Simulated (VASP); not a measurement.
Here is the system:

```yaml
crystal:
  lattice:
    - [7.46705, 0.00000, 0.00000]
    - [-3.73352, 6.46665, 0.00000]
    - [0.00000, 0.00000, 24.14523]
  atoms:
    - { symbol: K, position: [0.33333, 0.66667, 0.35224] }
    - { symbol: K, position: [0.00000, 0.00000, 0.40822] }
    - { symbol: K, position: [0.66667, 0.33333, 0.46002] }
    - { symbol: K, position: [0.33333, 0.66667, 0.53998] }
    - { symbol: K, position: [0.00000, 0.00000, 0.59178] }
    - { symbol: K, position: [0.66667, 0.33333, 0.64776] }
```

All values below come from PBE GGA, VASP's PBE PAW potentials (set 64) (plane waves; VASP). Run with PREC = Normal, 400 eV cut-off, 5×5×1 Γ-centred mesh, first-order Methfessel-Paxton smearing of 0.10 eV, potentials K_sv.

Problem. What does the run give for the energy per atom (σ→0), band gap (on the k-mesh) with the smallest direct gap where there is one?

Solution. 
```yaml
band gap (on the k-mesh): none (metal, semimetal or under 0.01 eV)
energy per atom (σ→0): -0.904 eV/atom
```

The absolute energy has meaning only against runs of the same code, potentials and settings.

The cell is a thin slab with vacuum, built from K (bcc): (111) face.
